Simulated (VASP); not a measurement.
Output of a VASP run:

File OSZICAR:
```
...
DAV:  12    -0.285107898481E+02   -0.11560E-04   -0.22008E-04  3425   0.186E-01    0.447E-02
DAV:  13    -0.285107742815E+02    0.15567E-04   -0.13465E-04  3251   0.102E-01    0.807E-03
DAV:  14    -0.285107745081E+02   -0.22654E-06   -0.57832E-06  4099   0.218E-02    0.425E-03
DAV:  15    -0.285107739409E+02    0.56715E-06   -0.92588E-07  3963   0.107E-02    0.101E-03
DAV:  16    -0.285107738549E+02    0.86062E-07   -0.40780E-08  1866   0.168E-03
   1 F= -.28510774E+02 E0= -.28510107E+02  d E =-.285108E+02
       N       E                     dE             d eps       ncg     rms          rms(c)
DAV:   1    -0.285317909417E+02   -0.21017E-01   -0.22588E+00  2500   0.117E+01    0.113E+00
DAV:   2    -0.285226930101E+02    0.90979E-02   -0.66399E-02  3380   0.238E+00    0.637E-01
DAV:   3    -0.285170305169E+02    0.56625E-02   -0.93663E-03  3344   0.761E-01    0.213E-01
DAV:   4    -0.285167831516E+02    0.24737E-03   -0.19895E-03  3608   0.391E-01    0.830E-02
DAV:   5    -0.285167467048E+02    0.36447E-04   -0.21380E-04  3720   0.178E-01    0.303E-02
DAV:   6    -0.285167424834E+02    0.42214E-05   -0.19406E-05  3191   0.358E-02    0.112E-02
DAV:   7    -0.285167429572E+02   -0.47376E-06   -0.35748E-06  3576   0.161E-02    0.465E-03
DAV:   8    -0.285167430161E+02   -0.58920E-07   -0.25633E-07  2219   0.560E-03
   2 F= -.28516743E+02 E0= -.28516126E+02  d E =-.596916E-02
       N       E                     dE             d eps       ncg     rms          rms(c)
DAV:   1    -0.285180070411E+02   -0.12641E-02   -0.11112E-01  2502   0.259E+00    0.251E-01
DAV:   2    -0.285175469999E+02    0.46004E-03   -0.32822E-03  3378   0.525E-01    0.142E-01
DAV:   3    -0.285172659408E+02    0.28106E-03   -0.46265E-04  3304   0.169E-01    0.466E-02
DAV:   4    -0.285172545705E+02    0.11370E-04   -0.96010E-05  3509   0.824E-02    0.169E-02
DAV:   5    -0.285172534724E+02    0.10981E-05   -0.96983E-06  3691   0.374E-02    0.671E-03
DAV:   6    -0.285172532399E+02    0.23248E-06   -0.92010E-07  3149   0.819E-03    0.236E-03
DAV:   7    -0.285172532460E+02   -0.60900E-08   -0.13530E-07  1589   0.341E-03
   3 F= -.28517253E+02 E0= -.28516622E+02  d E =-.647939E-02
       N       E                     dE             d eps       ncg     rms          rms(c)
DAV:   1    -0.285175004426E+02   -0.24720E-03   -0.13508E-01  2502   0.285E+00    0.115E-01
DAV:   2    -0.285176674988E+02   -0.16706E-03   -0.26955E-03  3273   0.450E-01    0.653E-02
DAV:   3    -0.285176419442E+02    0.25555E-04   -0.56471E-05  3430   0.570E-02    0.358E-02
DAV:   4    -0.285176357717E+02    0.61724E-05   -0.17418E-05  3796   0.352E-02    0.107E-02
DAV:   5    -0.285176354025E+02    0.36921E-06   -0.24093E-06  3795   0.172E-02    0.497E-03
DAV:   6    -0.285176354136E+02   -0.11122E-07   -0.21116E-07  1531   0.466E-03
   4 F= -.28517635E+02 E0= -.28517030E+02  d E =-.382168E-03
       N       E                     dE             d eps       ncg     rms          rms(c)
DAV:   1    -0.285176686378E+02   -0.33235E-04   -0.19523E-02  2503   0.108E+00    0.435E-02
DAV:   2    -0.285176931305E+02   -0.24493E-04   -0.39113E-04  3271   0.171E-01    0.247E-02
DAV:   3    -0.285176894724E+02    0.36581E-05   -0.81300E-06  3404   0.215E-02    0.136E-02
DAV:   4    -0.285176886212E+02    0.85125E-06   -0.24414E-06  3686   0.127E-02    0.379E-03
DAV:   5    -0.285176885420E+02    0.79132E-07   -0.24688E-07  1889   0.597E-03
   5 F= -.28517689E+02 E0= -.28517093E+02  d E =-.435296E-03
```

### OUTCAR
```
------------------------ aborting loop because EDIFF is reached ----------------------------------------
  FORCE on cell =-STRESS in cart. coord.  units (eV):
  Direction    XX          YY          ZZ          XY          YZ          ZX
  --------------------------------------------------------------------------------------
  Total       -5.1659041     -5.1659041     -5.1673090      0.0000000      0.0000000      0.0000000
  in kB     -111.4863185   -111.4863185   -111.5166378      0.0000000      0.0000000      0.0000000
  external PRESSURE =    -111.4964249 kB  Pullay stress =       0.0000000 kB
  volume of cell :       74.24
      direct lattice vectors                 reciprocal lattice vectors
     4.742929328 -0.000000000  0.000000000     0.210840165  0.000000000  0.000000000
    -0.000000000  4.742929328  0.000000000     0.000000000  0.210840165  0.000000000
     0.000000000  0.000000000  3.300213505     0.000000000  0.000000000  0.303010699
  FREE ENERGIE OF THE ION-ELECTRON SYSTEM (eV)
  ---------------------------------------------------
  free  energy   TOTEN  =       -28.5176885420 eV

  energy  without entropy=      -28.5159026502  energy(sigma->0) =      -28.51709324

 reached required accuracy - stopping structural energy minimisation
```
(Selected blocks of OUTCAR.)

File POSCAR:
```
IrO2
1
    4.7235577572     0.0000000000     0.0000000000
    0.0000000000     4.7235577572     0.0000000000
    0.0000000000     0.0000000000     3.3273377249
Ir O
2 4
Direct
  0.0000000000   0.0000000000   0.0000000000
  0.5000000000   0.5000000000   0.5000000000
  0.3081221549   0.3081221549   0.0000000000
  0.8081221549   0.1918778451   0.5000000000
  0.1918778451   0.8081221549   0.5000000000
  0.6918778451   0.6918778451   0.0000000000
```

Problem. Write an INCAR and KPOINTS that could have produced this output.

Solution. One answer among several that fit: the input of the run itself, vdW-DF2, plane waves, VASP's PBE PAW potentials (set 64).

INCAR:
```
SYSTEM = IrO2
PREC = Accurate; ENCUT = 520; LREAL = .FALSE.
LASPH = .TRUE.
EDIFF = 1E-7; NELM = 100; ALGO = Normal
LMAXMIX = 6
ISMEAR = 1; SIGMA = 0.1
GGA = ML; LUSE_VDW = .TRUE.; AGGAC = 0.0
ZAB_VDW = -1.8867
IBRION = 2; NSW = 30; ISIF = 4
EDIFFG = -0.01
LWAVE = .FALSE.; LCHARG = .FALSE.
```

**KPOINTS**
```
Automatic mesh
0
Gamma
7 7 9
0 0 0
```

POTCAR, in this order: Ir O (PBE.64 set). Program: vasp_std.

The compound is IrO2 in the rutile structure. This cell is one point of a volume scan, at 1.06 of the reference volume. Symmetry was kept, so distortions that lower it aren't found.
